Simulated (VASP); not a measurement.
Level of theory: PBE GGA, VASP's PBE PAW potentials (set 64) (plane waves; VASP 6.6.1).

Input for VASP

File KPOINTS:
```
Automatic mesh
0
Gamma
5 5 5
0 0 0
```

**INCAR**
```
SYSTEM = SiS2
PREC = Accurate
ENCUT = 480
EDIFF = 1E-6
NELM = 100
ALGO = Normal
LREAL = .FALSE.
LASPH = .TRUE.
ISMEAR = 0
SIGMA = 0.05
GGA = PE
LWAVE = .FALSE.
LCHARG = .FALSE.
IBRION = 2
ISIF = 3
NSW = 60
EDIFFG = -0.02
```

POSCAR:
```
SiS2
1.0
 -3.1713372696   5.5657578630   2.7985926980
  3.1713372696  -5.5657578630   2.7985926980
  3.1713372696   5.5657578630  -2.7985926980
Si S
2 4
Cart
  0.0000000000  -0.0000000000   4.1978890470
  0.0000000000   0.0000000000   1.3992963490
  2.0201007402   4.4140097299   2.7985926980
  1.1512365294   1.1517481331  -0.0000000000
  2.0201007402   6.7175059961  -0.0000000000
  1.1512365294  -1.1517481331   2.7985926980
```

POTCAR, in this order: Si S (PBE.64 set). Program: vasp_std.

What VASP printed:

File OSZICAR:
```
       N       E                     dE             d eps       ncg     rms          rms(c)
DAV:   1     0.178784646176E+03    0.17878E+03   -0.11919E+04  1080   0.120E+03
DAV:   2    -0.154833573096E+02   -0.19427E+03   -0.18830E+03  1568   0.214E+02
DAV:   3    -0.320403703373E+02   -0.16557E+02   -0.16464E+02  1316   0.717E+01
DAV:   4    -0.324614870631E+02   -0.42112E+00   -0.41990E+00  1396   0.132E+01
DAV:   5    -0.324751501861E+02   -0.13663E-01   -0.13651E-01  1468   0.234E+00    0.177E+01
DAV:   6    -0.315851416227E+02    0.89001E+00   -0.15351E+00  1264   0.591E+00    0.105E+01
DAV:   7    -0.314514906211E+02    0.13365E+00   -0.12080E+00  1204   0.530E+00    0.276E+00
DAV:   8    -0.314473806851E+02    0.41099E-02   -0.12388E-01  1248   0.206E+00    0.817E-01
DAV:   9    -0.314473265873E+02    0.54098E-04   -0.47463E-03  1272   0.438E-01    0.455E-01
DAV:  10    -0.314475877431E+02   -0.26116E-03   -0.16693E-03  1368   0.241E-01    0.941E-02
DAV:  11    -0.314476135984E+02   -0.25855E-04   -0.14828E-04  1260   0.834E-02    0.938E-02
DAV:  12    -0.314476140380E+02   -0.43959E-06   -0.31431E-05  1256   0.298E-02    0.342E-02
DAV:  13    -0.314476273429E+02   -0.13305E-04   -0.23411E-05  1228   0.320E-02    0.301E-02
DAV:  14    -0.314476267821E+02    0.56081E-06   -0.12909E-06   856   0.795E-03
   1 F= -.31447627E+02 E0= -.31447627E+02  d E =-.314476E+02
       N       E                     dE             d eps       ncg     rms          rms(c)
DAV:   1    -0.314481604795E+02   -0.53314E-03   -0.14770E-02  1164   0.693E-01    0.123E-01
DAV:   2    -0.314479210575E+02    0.23942E-03   -0.94508E-04  1340   0.181E-01    0.459E-02
DAV:   3    -0.314478851063E+02    0.35951E-04   -0.17169E-04  1332   0.687E-02    0.240E-02
DAV:   4    -0.314478802801E+02    0.48262E-05   -0.95924E-06  1288   0.194E-02    0.143E-02
DAV:   5    -0.314478809989E+02   -0.71883E-06   -0.28264E-06  1028   0.994E-03
   2 F= -.31447881E+02 E0= -.31447881E+02  d E =-.254217E-03
```

OUTCAR:
```
------------------------ aborting loop because EDIFF is reached ----------------------------------------
  FORCE on cell =-STRESS in cart. coord.  units (eV):
  Direction    XX          YY          ZZ          XY          YZ          ZX
  --------------------------------------------------------------------------------------
  Total        0.0310805      0.0121672     -0.0081055     -0.0000000      0.0000000      0.0000000
  in kB        0.2523632      0.0987939     -0.0658136     -0.0000000      0.0000000      0.0000000
  external PRESSURE =       0.0951145 kB  Pullay stress =       0.0000000 kB
  volume of cell :      197.32
      direct lattice vectors                 reciprocal lattice vectors
    -3.172099320  5.566193576  2.793875259     0.000000000  0.089827993  0.178962893
     3.172099320 -5.566193576  2.793875259     0.157624321  0.000000000  0.178962893
     3.172099320  5.566193576 -2.793875259     0.157624321  0.089827993  0.000000000
 POSITION                                       TOTAL-FORCE (eV/Angst)
 -----------------------------------------------------------------------------------
      0.00000      0.00000      4.19081        -0.000000      0.000000     -0.000000
      0.00000      0.00000      1.39694        -0.000000      0.000000     -0.000000
      2.01985      4.41384      2.79388        -0.015043     -0.011056     -0.000000
      1.15225      1.15235     -0.00000         0.015043      0.011056      0.000000
      2.01985      6.71855     -0.00000        -0.015043      0.011056     -0.000000
      1.15225     -1.15235      2.79388         0.015043     -0.011056      0.000000
 -----------------------------------------------------------------------------------
    total drift:                                0.000000      0.000000     -0.000000
  FREE ENERGIE OF THE ION-ELECTRON SYSTEM (eV)
  ---------------------------------------------------
  free  energy   TOTEN  =       -31.4478809989 eV

  energy  without entropy=      -31.4478809989  energy(sigma->0) =      -31.44788100

 reached required accuracy - stopping structural energy minimisation
```
(Selected blocks of OUTCAR.)

CONTCAR:
```
SiS2
   1.00000000000000
    -3.1720993204273897    5.5661935761389465    2.7938752588643099
     3.1720993204273897   -5.5661935761389465    2.7938752588643099
     3.1720993204273897    5.5661935761389465   -2.7938752588643099
  Si              S
     2     4
Direct
     0.7500000000000000    0.7500000000000000    0.0000000000000000
     0.2500000000000000    0.2500000000000000    0.0000000000000000
     0.8964865757437155    0.8183772273989559    0.7148638031426714
     0.1035134242562845    0.1816227726010441    0.2851361968573287
     0.6035134242562845    0.3183772273989559    0.9218906516552474
     0.3964865757437155    0.6816227726010441    0.0781093483447525
```

File OUTCAR:
```
 val. band max:       -0.0480006240   @ k =  -0.4000   0.4000   0.2000

 cond. band min:       3.1409032666   @ k =  -0.4000  -0.2000   0.2000


 Fermi energy:         0.1877451784

 k-point     1 :       0.0000    0.0000    0.0000
  band No.  band energies     occupation
      1     -14.3463      2.00000
      2     -12.3928      2.00000
      3     -11.8531      2.00000
      4     -11.8413      2.00000
      5      -7.4934      2.00000
      6      -5.6395      2.00000
      7      -4.5922      2.00000
      8      -3.6629      2.00000
      9      -3.5967      2.00000
     10      -2.5201      2.00000
     11      -2.4954      2.00000
     12      -1.7035      2.00000
     13      -1.6730      2.00000
     14      -1.1200      2.00000
     15      -1.0841      2.00000
     16      -0.1714      2.00000
     17       3.8953      0.00000
     18       3.9765      0.00000
     19       4.1476      0.00000
     20       5.0437      0.00000

 k-point     2 :       0.2000    0.0000   -0.0000
  band No.  band energies     occupation
      1     -14.2114      2.00000
      2     -12.6692      2.00000
      3     -11.8527      2.00000
      4     -11.8434      2.00000
      5      -7.1262      2.00000
      6      -5.6495      2.00000
      7      -4.4291      2.00000
      8      -3.9999      2.00000
      9      -3.9337      2.00000
     10      -2.2001      2.00000
     11      -2.1171      2.00000
     12      -2.0776      2.00000
     13      -1.5594      2.00000
     14      -1.0650      2.00000
     15      -1.0559      2.00000
     16      -0.3627      2.00000
     17       3.6190      0.00000
     18       4.3387      0.00000
     19       4.3555      0.00000
     20       4.9209      0.00000

 k-point     3 :       0.4000    0.0000   -0.0000
  band No.  band energies     occupation
      1     -13.8255      2.00000
      2     -13.2561      2.00000
      3     -11.8511      2.00000
      4     -11.8477      2.00000
      5      -6.3698      2.00000
...
```

Without a dispersion term in the relaxation, distances and binding between the weakly bound layers, chains or molecules are unreliable, and so is what depends on them.

The structure comes from a computed database's SiS2 entry (Ibam); how it stands against other phases isn't given here. This run relaxes it. Symmetry was kept, so distortions that lower it aren't found. The start is the result of an earlier pass.
